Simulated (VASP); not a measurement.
Computed with PBEsol GGA, VASP's PBE PAW potentials (set 64) (plane waves; VASP).

The input files of a VASP run:

File KPOINTS:
```
k-points along high-symmetry lines
10
Line-mode
Reciprocal
  0.000000   0.000000   0.000000 ! GAMMA
  0.500000   0.000000   0.000000 ! M

  0.500000   0.000000   0.000000 ! M
  0.333333   0.333333   0.000000 ! K

  0.333333   0.333333   0.000000 ! K
  0.000000   0.000000   0.000000 ! GAMMA

  0.000000   0.000000   0.000000 ! GAMMA
  0.000000   0.000000   0.500000 ! A

  0.000000   0.000000   0.500000 ! A
  0.500000   0.000000   0.500000 ! L

  0.500000   0.000000   0.500000 ! L
  0.333333   0.333333   0.500000 ! H

  0.333333   0.333333   0.500000 ! H
  0.000000   0.000000   0.500000 ! A

  0.500000   0.000000   0.500000 ! L
  0.500000   0.000000   0.000000 ! M

  0.333333   0.333333   0.500000 ! H
  0.333333   0.333333   0.000000 ! K
```

### INCAR
```
# general
SYSTEM  = ZrSe2
PREC    = Accurate
ENCUT   = 400
LREAL   = .FALSE.
LASPH   = .TRUE.
ICHARG  = 11   # fixed density

# electronic loop
EDIFF   = 1E-7
NELM    = 100   # most electronic steps
ALGO    = Normal   # blocked Davidson
LMAXMIX = 4

# smearing
ISMEAR  = 0
SIGMA   = 0.05   # width (eV)

# functional
GGA     = PS

# output
LWAVE   = .FALSE.
LCHARG  = .FALSE.
LORBIT  = 11   # lm-projected
```

File POSCAR:
```
ZrSe2
1
    3.7390109627     0.0000000000     0.0000000000
   -1.8695054814     3.2380780177     0.0000000000
    0.0000000000     0.0000000000     6.1226100555
Zr Se
1 2
Direct
  0.0000000000   0.0000000000   0.0000000000
  0.3333330000   0.6666670000   0.2587003267
  0.6666670000   0.3333330000   0.7412996733
```

POTCAR, in this order: Zr_sv Se (PBE.64 set). Program: vasp_std. Read from the step before: CHGCAR.

The resulting files:

File OSZICAR:
```
       N       E                     dE             d eps       ncg     rms          rms(c)
DAV:   1     0.144174175582E+03    0.14417E+03   -0.10452E+04  2904   0.112E+03
DAV:   2    -0.122239981676E+02   -0.15640E+03   -0.15481E+03  3960   0.279E+02
DAV:   3    -0.198600992198E+02   -0.76361E+01   -0.75545E+01  4960   0.556E+01
DAV:   4    -0.200186161136E+02   -0.15852E+00   -0.15836E+00  3808   0.714E+00
DAV:   5    -0.200219102253E+02   -0.32941E-02   -0.32939E-02  4464   0.788E-01
DAV:   6    -0.200219391003E+02   -0.28875E-04   -0.28875E-04  3776   0.859E-02
DAV:   7    -0.200219396350E+02   -0.53471E-06   -0.53508E-06  4472   0.894E-03
DAV:   8    -0.200219396412E+02   -0.61959E-08   -0.55506E-08  3256   0.109E-03
   1 F= -.20021940E+02 E0= -.20021368E+02  d E =-.114260E-02
```

OUTCAR:
```
 val. band max:        4.6234685095   @ k =   0.0000   0.0000   0.0000

 cond. band min:       4.7301650177   @ k =   0.5000   0.0000   0.5000



 k-point     1 :       0.0000    0.0000    0.0000
  band No.  band energies     occupation
      1     -44.7232      2.00000
      2     -22.8212      2.00000
      3     -22.6947      2.00000
      4     -22.6947      2.00000
      5      -8.8037      2.00000
      6      -7.4569      2.00000
      7      -0.3873      2.00000
      8       1.9307      2.00000
      9       1.9307      2.00000
     10       4.6149      1.95357
     11       4.6149      1.95355
     12       4.6235      1.91978
     13       5.6282      0.00000
     14       5.6282      0.00000
     15       5.9564      0.00000
     16       8.8162      0.00000

 k-point     2 :       0.0556    0.0000    0.0000
  band No.  band energies     occupation
      1     -44.7227      2.00000
      2     -22.8197      2.00000
      3     -22.7015      2.00000
      4     -22.6962      2.00000
      5      -8.7735      2.00000
      6      -7.4592      2.00000
      7      -0.3417      2.00000
      8       1.8755      2.00000
      9       1.9477      2.00000
     10       4.2835      2.00000
     11       4.4625      2.00000
     12       4.6194      1.93765
     13       5.6879      0.00000
     14       5.7820      0.00000
     15       6.0191      0.00000
     16       8.6331      0.00000

 k-point     3 :       0.1111    0.0000    0.0000
  band No.  band energies     occupation
      1     -44.7214      2.00000
      2     -22.8152      2.00000
      3     -22.7207      2.00000
      4     -22.7003      2.00000
      5      -8.6851      2.00000
      6      -7.4659      2.00000
      7      -0.2075      2.00000
      8       1.7362      2.00000
      9       1.9945      2.00000
     10       3.6008      2.00000
     11       4.1607      2.00000
     12       4.5614      1.99954
     13       5.6541      0.00000
     14       6.0828      0.00000
...
```

The density is held fixed in this step, so its total energy and stress have no physical meaning. Without a dispersion term in the relaxation, distances and binding between the weakly bound layers, chains or molecules are unreliable, and so is what depends on them.

The structure comes from a measured ZrSe2 entry (P-3m1) of the Crystallography Open Database, whose conditions weren't checked. It was relaxed first.
